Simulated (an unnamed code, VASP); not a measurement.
# InS (In2S2 monolayer) in two plane-wave programs

One calculation is typed for both programs; each brings its own data sets. How far apart do they land? The structure shown is the start of the unnamed-code relaxation below; VASP solves that cell, so the two are compared at the walk's first step.

Calculated with the unnamed code; plane waves, with VASP 6.6.1 beside it; PBE.

## 1. The structure

The cell holds 4 atoms: 2 S and 2 In. Cell: a = 3.900 Å, b = 3.900 Å, c = 33.825 Å, α = 90.0°, β = 90.0°, γ = 120.0°. Vacuum lies along c. The height across the vacuum is the one that the program set for its solve, not the one typed.

## 2. The unnamed code: relaxation, PBE

The unnamed code runs on its default PAW (the set named soft_2) files.

The two programs are compared at the cell with which this relaxation starts, whose forces are those of its first step.

Input file input.yaml:

```yaml
crystal:
  lattice:
    - [3.9, 0.0, 0.0]
    - [-1.95, 3.3774990748, 0.0]
    - [0.0, 0.0, 19.0125560965]
  atoms:
    - { symbol: S, position: [0.3333333333, 0.6666666667, 0.3681777434] }
    - { symbol: In, position: [0.0, 0.0, 0.4253125149] }
    - { symbol: In, position: [0.0, 0.0, 0.5746874851] }
    - { symbol: S, position: [0.3333333333, 0.6666666667, 0.6318222566] }
  periodic: [true, true, false]
kpoints:
  mp_grid: { grid: [9, 9, 1] }
hamiltonian:
  xc: pbe
scf:
  occupations: { method: fermi_dirac, width: 0.05 }
relax:
  f_tol: 0.01
  max_steps: 90
  cell: {}
```

Launch:

```
> dft run input.yaml --threads 2 --pin off --max-ram 4096MiB --backend cpu --events-out ev --progress --plain --runs-dir out
```

Numbers of over 12 decimals in the logs are rounded to 6 here.

What it wrote:

```text
Warning: crystal.periodic: the lattice vector that does not repeat stood 0.000° off the slab's normal, 19.013 Å along it as the deck builds it. The run solves the slab on a vector along the normal, 33.825 Å long, with every atom where it was (on the deck's vector they left 14.00 Å outside them, and the widest stretch free of ions among them is 2.84 Å). A fractional position that the run reports is one of the run's ce [...]
crystal.periodic: the lattice vector that does not repeat stood 0.000° off the slab's normal, 19.013 Å along it as the deck builds it. The run solves the slab on a vector along the normal, 33.825 Å long, with every atom where it was (on the deck's vector they left 14.00 Å outside them, and the widest stretch free of ions among them is 2.84 Å). A fractional position that the run reports is one of the run's cell, which [...]
Engine: dft, x86_64-unknown-linux-gnu
Pseudopotentials: kind: paw
Pseudopotential: S, paw, valence charge 6, recommended cutoff 420 eV (normal), S.paw
Pseudopotential: In, paw, valence charge 13, recommended cutoff 420 eV (normal), In.paw
Functional definition: PBE
  parameter kappa = 0.804
  parameter beta = 0.066725
  exchange = pbe_x(kappa = kappa, mu = beta*pi^2/3)
  correlation = pbe_c(beta = beta)
Crystal: 4 atoms, lattice volume = 445.553 Å³
Basis set: ecut = 420 eV, 8777 PW (Γ), exchange–correlation on 54×54×480 points (8 copies of the dense FFT grid, shifted against one another)
Bands: 23, of which v1, the nominal top of the filled ones, is band 19 counted from 1 (18 counted from 0)
Symmetry: 12 space group operations
Space group: P-6m2 (ITA 187), of the structure as read, at distance tolerance 7.6e-5 Å
k-points: 12 of 81 (time reversal used)
Non-local potential: S, projectors of the file, l = 0: 2, l = 1: 2, l = 2: 2
Non-local potential: In, projectors of the file, l = 0: 2, l = 1: 2, l = 2: 2, l = 3: 2
PAW form: soft (Blöchl's): semilocal exchange-correlation on the pseudo side does not see the compensation charge
PAW one-centre angular grid: S, 110 points (default); XC on 64 Gauss nodes
PAW one-centre angular grid: In, 590 points (default); XC on 64 Gauss nodes
Initial density: superposition of atomic densities (neutral atoms: chi_scale 0, normalization atom), corrected by the library's trained network
Initial wavefunctions: pseudopotential atomic-orbital guess
Functional: x = pbe(κ = 0.804, μ = 0.219515), c = pbe(β = 0.066725)
SCF iter   1: F=—  HF=-13001.870418 eV  |F-HF|=—  |Δ(HF+E_count)|=         —  Δρ=1.05e-3  dr2=9.53e-3  ethr=1.77e-3  ⟨swp⟩=11.6  Hψ=1983  notcnv=0
preconditioner: auto → Resta (q_TF=auto, 1.810 Å⁻¹)  ε∞=1.6  [insulator: Δε(μ)=1.497 eV  Ē_g=13.483 eV  σ=0.050 eV  W_gap=1.00  n_scr=18 (ndim 8)  ℏωp=10.8 eV  f_vac=0.741  D(μ)=0.00/eV (n_scr^D=0)  ε∞_Penn≈1.6  vacuum switching on, ρ_ref=1.3e-2 e/Å³]
[...]
relax step   2: F+E_penalty+E_count = -13001.92970635 eV  Δ(F+E_penalty+E_count) = -5.863e-2 eV  max|allowed force component| = 3.962e-1 eV/Å  Δτ_max = 0.1223 Å  P = -0.357 N/m  Ω = 446.055 Å³  energy of the carried Pulay correction = -2.482e-5 eV  fix = [c, alpha, beta]  reactions: c +0.000 N/m  (7 SCF iters, dr2 threshold 4.00e-7 eV, accepted)
[...]
relax step   3: F+E_penalty+E_count = -13001.94315008 eV  Δ(F+E_penalty+E_count) = -1.344e-2 eV  max|allowed force component| = 8.700e-2 eV/Å  Δτ_max = 0.0249 Å  P = +0.098 N/m  Ω = 449.372 Å³  energy of the carried Pulay correction = -1.882e-4 eV  fix = [c, alpha, beta]  reactions: c +0.000 N/m  (6 SCF iters, dr2 threshold 4.00e-7 eV, accepted)
[...]
relax step   4: F+E_penalty+E_count = -13001.94421220 eV  Δ(F+E_penalty+E_count) = -1.062e-3 eV  max|allowed force component| = 1.144e-2 eV/Å  Δτ_max = 0.0162 Å  P = +0.066 N/m  Ω = 450.223 Å³  energy of the carried Pulay correction = -2.299e-4 eV  fix = [c, alpha, beta]  reactions: c +0.000 N/m  (5 SCF iters, dr2 threshold 4.00e-7 eV, accepted)
[...]
relax step   5: F+E_penalty+E_count = -13001.94424045 eV  Δ(F+E_penalty+E_count) = -2.825e-5 eV  max|allowed force component| = 7.195e-4 eV/Å  Δτ_max = 0.0017 Å  P = +0.004 N/m  Ω = 450.658 Å³  energy of the carried Pulay correction = -2.512e-4 eV  fix = [c, alpha, beta]  reactions: c +0.000 N/m  (5 SCF iters, dr2 threshold 8.18e-9 eV, accepted)
[...]
relax step   6: F+E_penalty+E_count = -13001.94446556 eV  Δ(F+E_penalty+E_count) = -2.251e-4 eV  max|allowed force component| = 6.757e-4 eV/Å  Δτ_max = 0.0000 Å  P = +0.002 N/m  Ω = 450.658 Å³  fix = [c, alpha, beta]  reactions: c +0.000 N/m  stress off target by 2.02e-3 N/m on what of the cell is left free  SCF on the basis re-selected at this cell (its energy is not comparable with the rows above)  (6 SCF iters)
basis re-selected at this cell: Δ(F+E_penalty+E_count) = -2.251e-4 eV, ΔP = -0.002 N/m vs the last step (what re-selecting the basis moved, of the pressure what is left beyond the Pulay correction that the steps carried, after the strain that the cell walked since its last selection, with what the two solves' SCF thresholds leave and, on support functions, any second-order correction that the steps lacked; it is no m [...]
SCF converged after 6 iterations
Free energy (F): -13001.944466 eV
Harris-Foulkes:  -13001.944466 eV  (|F-HF|=4.51e-10)
Internal energy: -13001.944466 eV  (E = F + TS)
E sigma→0 (E₀):  -13001.944466 eV
Entropy (-TS):   -0.000000 eV (-0.000 meV/atom)
Fermi energy:    -5.454561 eV
--- Per-component energies (eV) ---
  E_band       = -595.565112
  E_kinetic    = 696.802890
  E_local      = -63919.065381  (includes V_loc(G=0)·N_el)
  E_nonlocal   = 792.245366
  E_hartree    = 31412.026850
  E_xc         = -622.934712
  E_vxc        = -370.933951  (∫ρ·V_xc dr)
  E_paw        = -9511.778827  (= ΣΔE_a)
  E_vpaw       = -618.667798  (= ΣTr[D̂ρ^β])
  E_aug_tail   = 0.000055  (compensation charges beyond the density's cutoff)
  E_ewald      = 28150.759293
  E_smearing   = -0.000000  (= −TS)
  E_closure    = -0.000000  (closes the sum)
  Σ components = -13001.944466   (vs F -13001.944466, Δ=0.00e0)
--- Forces (eV/Å), atoms counted from 1 ---
  atom   1  S      0.00000000     0.00000000    -0.00067570
  atom   2  In     0.00000000    -0.00000000     0.00016572
  atom   3  In     0.00000000    -0.00000000    -0.00016572
  atom   4  S      0.00000000     0.00000000     0.00067570
  max |Σ_I F_I| component: 1.85e-17 eV/Å
--- 2D stress c σ (N/m, compression-positive) ---
        0.002017       0.000000       0.000000
        0.000000       0.002017       0.000000
        0.000000       0.000000       0.000000
  P = ½ c Tr σ = 0.0020 N/m
--- Relaxed structure (5 steps of the walk, 5 accepted, 1 SCFs on fresh bases) ---
  F+E_penalty+E_count = -13001.94446556 eV   max|allowed force component| = 6.757e-4 eV/Å   (the final SCF, on the basis selected at the relaxed cell)
  cell:  # Å, volume = 450.6576 Å³
    - [3.922278, 0.0, 0.0]
    - [-1.961139, 3.396793, 0.0]
    - [0.0, 0.0, 33.825112]
  atoms:
    - { symbol: S, position: [0.333333, 0.666667, 0.204498] }
    - { symbol: In, position: [0.0, -3.700743415524894e-17, 0.239257] }
    - { symbol: In, position: [0.0, -3.700743415524894e-17, 0.322827] }
    - { symbol: S, position: [0.333333, 0.666667, 0.357586] }
```

The job ended after 26 s (2 threads of Intel Xeon Platinum 8559C (Emerald Rapids), shared host; peak memory 0.64 GiB).

The column dr2 measures how far the density is from self-consistency, as an energy; F and HF (Harris–Foulkes) agree once it is small.

## 3. VASP: single point, PBE, start cell

The same cell, functional, mesh and smearing now go to VASP, with its own data sets.

Lines of VASP's logs that name or quote its potential files are left out.

Input file INCAR:

```
SYSTEM = InS
PREC = Accurate
ENCUT = 400
EDIFF = 1E-06
NELM = 120
ISMEAR = -1
SIGMA = 0.05
LREAL = .FALSE.
ALGO = Normal
GGA = PE
NBANDS = 25
LORBIT = 11
LWAVE = .FALSE.
LCHARG = .FALSE.
ISIF = 2
LDIPOL = .TRUE.
IDIPOL = 3
DIPOL = 0.5 0.5 0.281
LVHAR = .TRUE.
LASPH = .TRUE.
GGA_COMPAT = .FALSE.
EFERMI = MIDGAP
NELMDL = -8
```

Input file POSCAR:

```
InS
1.0
    3.9000000000      0.0000000000      0.0000000000
   -1.9500000000      3.3774990000      0.0000000000
    0.0000000000      0.0000000000     33.8251120000
S In
2 2
Direct
    0.3333333333      0.6666666667      0.2069468388
    0.3333333333      0.6666666667      0.3551372128
    0.0000000000      0.0000000000      0.2390613814
    0.0000000000      0.0000000000      0.3230226703
```

Input file KPOINTS:

```
Automatic mesh
0
Gamma
9 9 1
0 0 0
```

PAW data sets: S and In_d (PBE family, release 64).

Launch:

```
> mpirun -np 1 vasp_std
```

What it wrote:

```text
[banner, memory and clock lines left out]
running    1 mpi-ranks, on    1 nodes
 distrk:  each k-point on    1 cores,    1 groups
 distr:  one band on    1 cores,    1 groups

 POSCAR found type information on POSCAR S In
 POSCAR found :  2 types and       4 ions
 LDA part: xc-table for (Slater+PW92), standard interpolation
 POSCAR, INCAR and KPOINTS ok, starting setup
 FFT: planning ... GRIDC
 FFT: planning ... GRID_SOFT
 FFT: planning ... GRID
 WAVECAR not read
 entering main loop
       N       E                     dE             d eps       ncg     rms          rms(c)
DAV:   1     0.277296068729E+03    0.27730E+03   -0.13528E+04   704   0.959E+02
DAV:   2     0.178012178822E+02   -0.25949E+03   -0.25624E+03   729   0.274E+02
DAV:   3    -0.154932301136E+02   -0.33294E+02   -0.33146E+02   821   0.119E+02
DAV:   4    -0.162020226061E+02   -0.70879E+00   -0.70787E+00   784   0.229E+01
DAV:   5    -0.162276704179E+02   -0.25648E-01   -0.25646E-01   943   0.379E+00
DAV:   6    -0.162283122710E+02   -0.64185E-03   -0.64184E-03   944   0.507E-01
DAV:   7    -0.162283264966E+02   -0.14226E-04   -0.14225E-04   944   0.787E-02
DAV:   8    -0.162283269988E+02   -0.50224E-06   -0.50229E-06   888   0.146E-02    0.959E+00
DAV:   9    -0.154142910776E+02    0.81404E+00   -0.18584E+00   809   0.208E+01    0.631E+00
DAV:  10    -0.154214185194E+02   -0.71274E-02   -0.97132E-01   901   0.686E+00    0.162E+00
DAV:  11    -0.154024456077E+02    0.18973E-01   -0.13606E-01   922   0.424E+00    0.150E+00
DAV:  12    -0.154038708452E+02   -0.14252E-02   -0.12576E-02   700   0.625E-01    0.601E-01
DAV:  13    -0.154039043943E+02   -0.33549E-04   -0.17490E-03   932   0.479E-01    0.399E-01
DAV:  14    -0.154040210390E+02   -0.11664E-03   -0.88796E-04   800   0.256E-01    0.754E-02
[...]
DAV:  21    -0.154042795611E+02   -0.28450E-04   -0.14988E-06   540   0.136E-02    0.852E-03
DAV:  22    -0.154042907722E+02   -0.11211E-04   -0.81987E-07   555   0.836E-03    0.529E-03
DAV:  23    -0.154042946135E+02   -0.38412E-05   -0.32606E-07   533   0.498E-03    0.233E-03
DAV:  24    -0.154042984732E+02   -0.38597E-05   -0.12187E-07   474   0.389E-03    0.263E-03
DAV:  25    -0.154042998704E+02   -0.13973E-05   -0.55806E-08   481   0.343E-03    0.124E-03
DAV:  26    -0.154043017708E+02   -0.19003E-05   -0.29494E-08   472   0.911E-04    0.269E-04
DAV:  27    -0.154043027712E+02   -0.10004E-05   -0.28163E-08   488   0.173E-03    0.571E-04
DAV:  28    -0.154043031155E+02   -0.34438E-06   -0.56413E-09   433   0.939E-04
   1 F= -.15404303E+02 E0= -.15404303E+02  d E =-.406307E-07
```

From OUTCAR (step 3):

```text
ion  position               nearest neighbor table
   1  0.333  0.667  0.207-   3 2.50   3 2.50   3 2.50
   2  0.333  0.667  0.355-   4 2.50   4 2.50   4 2.50
   3  0.000  0.000  0.239-   1 2.50   1 2.50   1 2.50   4 2.84
   4  0.000  0.000  0.323-   2 2.50   2 2.50   2 2.50   3 2.84

  LATTYP: Found a hexagonal cell.
 ALAT       =     3.9000000000
 C/A-ratio  =     8.6731056410

 Subroutine GETGRP returns: Found 12 space group operations
 (whereof  6 operations were pure point group operations)

The static configuration has the point symmetry C_3v.
 The point group associated with its full space group is D_3h.

 Found     12 irreducible k-points:

   k-points           NKPTS =     12   k-points in BZ     NKDIM =     12   number of bands    NBANDS=     25

   dimension x,y,z NGX =    28 NGY =   28 NGZ =  224
   dimension x,y,z NGXF=    56 NGYF=   56 NGZF=  448

   ENCUT  =  400.0 eV  29.40 Ry    5.42 a.u.   6.36  6.36 55.16*2*pi/ulx,y,z

   NELECT =      38.0000    total number of electrons

 k-points in reciprocal lattice and weights: Automatic mesh
   0.00000000  0.00000000  0.00000000       0.012
   0.11111111 -0.00000000  0.00000000       0.074
   0.22222222  0.00000000  0.00000000       0.074
   0.33333333  0.00000000  0.00000000       0.074
   0.44444444  0.00000000  0.00000000       0.074
   0.11111111  0.11111111  0.00000000       0.074
   0.22222222  0.11111111  0.00000000       0.148
   0.33333333  0.11111111  0.00000000       0.148
   0.44444444  0.11111111  0.00000000       0.074
   0.22222222  0.22222222  0.00000000       0.074
   0.33333333  0.22222222  0.00000000       0.148
   0.33333333  0.33333333  0.00000000       0.025

 dipolmoment           0.000000      0.000000      0.000005 electrons x Angstroem

 average (electrostatic) potential at core
       1 -94.4974       2 -94.4974       3-104.2142       4-104.2142

 E-fermi :  -2.8389

 k-point     1 :       0.0000    0.0000    0.0000
  band No.  band energies     occupation
    ...
     15      -4.8177      2.00000
     16      -4.8177      2.00000
     17      -4.7520      2.00000
     18      -4.7520      2.00000
     19      -3.7835      2.00000
     20      -2.1485      0.00000
     21      -0.7608      0.00000
     22       1.6222      0.00000
     23       1.6222      0.00000
     24       2.0167      0.00000
    ...

 k-point     2 :       0.1111   -0.0000    0.0000
  band No.  band energies     occupation
    ...
     15      -5.4164      2.00000
     16      -5.2925      2.00000
     17      -4.9614      2.00000
     18      -4.8808      2.00000
     19      -3.6917      2.00000
     20      -1.5969      0.00000
     21      -0.2464      0.00000
     22       1.0280      0.00000
     23       1.7816      0.00000
     24       2.0248      0.00000
    ...

 k-point     3 :       0.2222    0.0000    0.0000
  band No.  band energies     occupation
    ...
     15      -6.3334      2.00000
     16      -5.7489      2.00000
     17      -5.2933      2.00000
     18      -5.1806      2.00000
     19      -3.6859      2.00000
     20      -0.9240      0.00000
     21      -0.3817      0.00000
     22       1.1648      0.00000
     23       1.4477      0.00000
     24       2.0547      0.00000
    ...

  Total        2.0160920      2.0160920      1.3871362      0.0000000      0.0000000      0.0000000
  in kB        7.2497305      7.2497301      4.9880478      0.0000000      0.0000000      0.0000000
  external PRESSURE =       6.4958361 kB  Pullay stress =       0.0000000 kB

  energy-cutoff  :      400.00
  volume of cell :      445.55
      direct lattice vectors                 reciprocal lattice vectors
     3.900000000  0.000000000  0.000000000     0.256410256  0.148038534  0.000000000
    -1.950000000  3.377499000  0.000000000     0.000000000  0.296077068  0.000000000
     0.000000000  0.000000000 33.825112000     0.000000000  0.000000000  0.029563834

 POSITION                                       TOTAL-FORCE (eV/Angst)
 -----------------------------------------------------------------------------------
     -0.00000      2.25167      7.00000         0.000000      0.000000     -0.701046
     -0.00000      2.25167     12.01256         0.000000      0.000000      0.701046
      0.00000      0.00000      8.08628        -0.000000     -0.000000      0.732306
      0.00000      0.00000     10.92628        -0.000000      0.000000     -0.732306
 -----------------------------------------------------------------------------------
    total drift:                                0.000000     -0.000001     -0.000004

  FREE ENERGIE OF THE ION-ELECTRON SYSTEM (eV)
  ---------------------------------------------------
  free  energy   TOTEN  =       -15.4043031155 eV

  energy  without entropy=      -15.4043030749  energy(sigma->0) =      -15.40430310

 vacuum level on the upper side and lower side of the slab         2.416         2.416

 total charge
# of ion       s       p       d       tot
------------------------------------------
    1        1.346   2.376   0.000   3.722
    2        1.346   2.376   0.000   3.722
    3        0.839   0.690   9.902  11.432
    4        0.839   0.690   9.902  11.432
--------------------------------------------------
tot          4.369   6.133  19.805  30.307

[... 3 further parts left out ...]
```

## 4. Differences

Known differences besides the potentials themselves: the unnamed code cuts the interaction across the vacuum, VASP repeats the sheet with a dipole correction (LDIPOL); the cutoff is 420 eV in the unnamed code and 400 eV in VASP. Total energies have different zeros and are not compared.

Forces (eV/Å; atoms numbered as in POSCAR):

```csv
atom,"unnamed code x, y, z","VASP x, y, z"
S1,"0.000, 0.000, -0.693","0.000, 0.000, -0.701"
S2,"0.000, 0.000, 0.693","0.000, 0.000, 0.701"
In3,"0.000, 0.000, 0.724","0.000, 0.000, 0.732"
In4,"0.000, 0.000, -0.724","0.000, 0.000, -0.732"
```

The forces differ by 4.9 meV/Å r.m.s., which is 1.2 % of the r.m.s. force of 0.414 eV/Å (both taken over all components). Where the cell holds vacuum, a pressure given here is an average over it and none of the material.

## 5. Results

```
r.m.s. force difference (single point, PBE, start cell) : 1.2 % of the r.m.s. force
```

The r.m.s. force difference is 1.2 % of the r.m.s. force (single point, PBE, start cell), within the 3 % picked in this series as the mark of a large difference. How closely two codes agree says nothing of how well the functional describes the real material.

[Lines on the potential files, build, host, timing and source positions are cut from VASP's logs without a mark.]

[Logs are printed without paths, hosts, clocks, repeated set-up lines and the standing remarks that a program may print on its own settings, such as how far it seeks lower states.]

[Hosts, paths, dates, database ids (printed as entryN), source tags and the programs' standing remarks are cut or masked in the printed files.]

[VASP runs that did not converge can be left out without a line of their own.]
